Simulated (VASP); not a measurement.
Method: PBE GGA, VASP's PBE PAW potentials (set 64) (plane waves; VASP).

A VASP calculation is set up with these files.

### INCAR
```
ALGO = Normal
EDIFF = 1E-6
ENCUT = 400
GGA = PE
ISIF = 2
ISMEAR = 1
LASPH = .TRUE.
LCHARG = .FALSE.
LMAXMIX = 6
LREAL = .FALSE.
LWAVE = .FALSE.
NELM = 100
PREC = Accurate
SIGMA = 0.1
SYSTEM = W
```

POSCAR:
```
W
1
   -1.6116000000     1.6116000000     1.6116000000
    1.6116000000    -1.6116000000     1.6116000000
    1.6116000000     1.6116000000    -1.6116000000
W
1
Direct
  0.0000000000   0.0000000000   0.0000000000
```

File KPOINTS:
```
Automatic
0
G
  8 8 8
0 0 0
```

POTCAR, in this order: W_sv (PBE.64 set). Program: vasp_std.

What VASP printed:

### OUTCAR
```
 ion  position               nearest neighbor table
   1  0.000  0.000  0.000-
  LATTYP: Found a body centered cubic cell.
 ALAT       =     3.2232000000
 Subroutine PRICEL returns:
 Original cell was already a primitive cell.
 Subroutine GETGRP returns: Found 48 space group operations
The static configuration has the point symmetry O_h .
The dynamic configuration has the point symmetry O_h .
 Subroutine INISYM returns: Found 48 space group operations
 Subroutine IBZKPT returns following result:
 Found     29 irreducible k-points:

 Following reciprocal coordinates:
            Coordinates               Weight
  0.000000  0.000000  0.000000      1.000000
  0.125000  0.000000  0.000000     12.000000
  0.250000  0.000000  0.000000     12.000000
  0.375000  0.000000  0.000000     12.000000
  0.500000  0.000000  0.000000      6.000000
  0.125000  0.125000  0.000000     24.000000
  0.250000  0.125000  0.000000     48.000000
  0.375000  0.125000  0.000000     48.000000
  0.250000  0.250000  0.000000     24.000000
  0.375000  0.250000  0.000000     24.000000
  0.125000  0.125000  0.125000      8.000000
  0.250000  0.125000  0.125000     24.000000
  0.375000  0.125000  0.125000     12.000000
 -0.125000  0.125000  0.125000      6.000000
  0.250000  0.250000  0.125000     24.000000
 -0.250000  0.250000  0.125000     24.000000
 -0.375000  0.375000  0.125000     24.000000
 -0.250000  0.375000  0.125000     24.000000
  0.500000  0.500000  0.125000     12.000000
 -0.375000  0.500000  0.125000     48.000000
 -0.375000 -0.375000  0.125000      8.000000
  0.250000  0.250000  0.250000      2.000000
 -0.250000  0.250000  0.250000      6.000000
 -0.375000  0.375000  0.250000     24.000000
  0.500000  0.500000  0.250000     12.000000
 -0.375000  0.500000  0.250000     24.000000
 -0.375000  0.375000  0.375000      6.000000
  0.500000  0.500000  0.375000     12.000000
  0.500000  0.500000  0.500000      1.000000
   k-points           NKPTS =     29   k-points in BZ     NKDIM =     29   number of bands    NBANDS=     11
   number of dos      NEDOS =    301   number of ions     NIONS =      1
   total plane-waves  NPLWV =   5832
   dimension x,y,z NGX =    18 NGY =   18 NGZ =   18
   dimension x,y,z NGXF=    36 NGYF=   36 NGZF=   36
   ions per type =               1
   PREC   = accura    normal or accurate (medium, high low for compatibility)
   ISTART =      0    job   : 0-new  1-cont  2-samecut
   ICHARG =      2    charge: 1-file 2-atom 10-const
   ISPIN  =      1    spin polarized calculation?
   LNONCOLLINEAR =      F non collinear calculations
   LSORBIT =      F    spin-orbit coupling
   INIWAV =      1    electr: 0-lowe 1-rand  2-diag
   ENCUT  =  400.0 eV  29.40 Ry    5.42 a.u.   4.55  4.55  4.55*2*pi/ulx,y,z
   NELM   =    100;   NELMIN=  2; NELMDL= -5     # of ELM steps
   EDIFF  = 0.1E-05   stopping-criterion for ELM
   LREAL  =      F    real-space projection
   NLSPLINE    = F    spline interpolate recip. space projectors
   LMAXMIX     =    6 max onsite mixed and CHGCAR
   VOSKOWN=      0    Vosko Wilk Nusair interpolation
   EDIFFG = 0.1E-04   stopping-criterion for IOM
   NSW    =      0    number of steps for IOM
   NBLOCK =      1;   KBLOCK =      1    inner block; outer block
   IBRION =     -1    ionic relax: 0-MD 1-quasi-New 2-CG
   NFREE  =      0    steps in history (QN), initial steepest desc. (CG)
   ISIF   =      2    stress and relaxation
   ISYM   =      2    0-nonsym 1-usesym 2-fastsym
   TEIN   =    0.0    initial temperature
   TEBEG  =    0.0;   TEEND  =   0.0 temperature during run
   SMASS  =  -3.00    Nose mass-parameter (am)
   PSTRESS=    0.0 pullay stress
...
```

### OSZICAR
```
       N       E                     dE             d eps       ncg     rms          rms(c)
DAV:   1     0.624550099985E+02    0.62455E+02   -0.66991E+03   638   0.121E+03
DAV:   2    -0.124840771291E+02   -0.74939E+02   -0.72550E+02   692   0.291E+02
DAV:   3    -0.135821077354E+02   -0.10980E+01   -0.10934E+01   713   0.366E+01
DAV:   4    -0.135877622736E+02   -0.56545E-02   -0.56544E-02   698   0.286E+00
DAV:   5    -0.135878199492E+02   -0.57676E-04   -0.57675E-04   717   0.274E-01    0.189E+01
DAV:   6    -0.130737548665E+02    0.51407E+00   -0.63956E-01   674   0.104E+01    0.720E+00
DAV:   7    -0.129423876085E+02    0.13137E+00   -0.32612E-01   695   0.698E+00    0.765E-01
DAV:   8    -0.129379278904E+02    0.44597E-02   -0.37666E-03   644   0.847E-01    0.102E-01
DAV:   9    -0.129379365999E+02   -0.87095E-05   -0.92668E-05   737   0.120E-01    0.536E-02
DAV:  10    -0.129379348124E+02    0.17875E-05   -0.12298E-05   677   0.505E-02    0.137E-02
DAV:  11    -0.129379354226E+02   -0.61021E-06   -0.21872E-07   355   0.521E-03
   1 F= -.12937935E+02 E0= -.12938156E+02  d E =0.660267E-03
```

**OUTCAR**
```
------------------------ aborting loop because EDIFF is reached ----------------------------------------
  FORCE on cell =-STRESS in cart. coord.  units (eV):
  Direction    XX          YY          ZZ          XY          YZ          ZX
  --------------------------------------------------------------------------------------
  Total       -1.0304866     -1.0304866     -1.0304866     -0.0000000     -0.0000000      0.0000000
  in kB      -98.6100473    -98.6100473    -98.6100473     -0.0000000     -0.0000000      0.0000000
  external PRESSURE =     -98.6100473 kB  Pullay stress =       0.0000000 kB
  volume of cell :       16.74
      direct lattice vectors                 reciprocal lattice vectors
    -1.611600000  1.611600000  1.611600000     0.000000000  0.310250683  0.310250683
     1.611600000 -1.611600000  1.611600000     0.310250683  0.000000000  0.310250683
     1.611600000  1.611600000 -1.611600000     0.310250683  0.310250683  0.000000000
 POSITION                                       TOTAL-FORCE (eV/Angst)
 -----------------------------------------------------------------------------------
      0.00000      0.00000      0.00000         0.000000      0.000000      0.000000
 -----------------------------------------------------------------------------------
    total drift:                               -0.000000     -0.000000      0.000000
  FREE ENERGIE OF THE ION-ELECTRON SYSTEM (eV)
  ---------------------------------------------------
  free  energy   TOTEN  =       -12.9379354226 eV

  energy  without entropy=      -12.9385956894  energy(sigma->0) =      -12.93815551
```
(Selected blocks of OUTCAR.)

OUTCAR:
```
 val. band max:       10.2026849700   @ k =   0.1250   0.0000   0.0000

 cond. band min:      10.7640619249   @ k =  -0.2500   0.2500   0.1250


 Fermi energy:        10.2699061062

 k-point     1 :       0.0000    0.0000    0.0000
  band No.  band energies     occupation
      1     -63.5861      2.00000
      2     -27.2209      2.00000
      3     -27.2209      2.00000
      4     -27.2209      2.00000
      5       1.3364      2.00000
      6       9.5308      2.00000
      7       9.5308      2.00000
      8       9.5308      2.00000
      9      12.8021      0.00000
     10      12.8021      0.00000
     11      25.0567      0.00000

 k-point     2 :       0.1250    0.0000    0.0000
  band No.  band energies     occupation
      1     -63.5708      2.00000
      2     -27.3878      2.00000
      3     -27.2740      2.00000
      4     -27.2214      2.00000
      5       2.0222      2.00000
      6       9.1373      2.00000
      7       9.3960      2.00000
      8      10.2027      1.89959
      9      12.3104      0.00000
     10      12.8195      0.00000
     11      25.5401      0.00000

 k-point     3 :       0.2500    0.0000    0.0000
  band No.  band energies     occupation
      1     -63.5338      2.00000
      2     -27.7761      2.00000
      3     -27.4001      2.00000
      4     -27.2229      2.00000
      5       3.6480      2.00000
      6       8.3151      2.00000
      7       8.9288      2.00000
      8      12.0982     -0.00000
      9      12.2133     -0.00000
     10      12.9791      0.00000
     11      25.1239      0.00000

 k-point     4 :       0.3750    0.0000    0.0000
  band No.  band energies     occupation
      1     -63.4966      2.00000
      2     -28.1457      2.00000
      3     -27.5235      2.00000
      4     -27.2245      2.00000
      5       4.6810      2.00000
      6       7.6196      2.00000
      7       9.7145      2.00000
      8      12.6833      0.00000
      9      13.3425      0.00000
...
```

Unless said otherwise, spin-orbit coupling is left out, though it shifts the bands of the heavy elements here.

The compound is W in the bcc structure. The cell was not relaxed at this level. The k-mesh is coarse (spacing up to 0.34 per Å, 2π included), so the numbers may not be converged in it. Tungsten is a metal: the valence band maximum and conduction band minimum in OUTCAR lie apart only because the mesh samples too few k-points, and their difference is no band gap. The run is one of a series of settings (KPOINTS 8×8×8 Γ-centred mesh against the base run), some of them coarse on purpose.
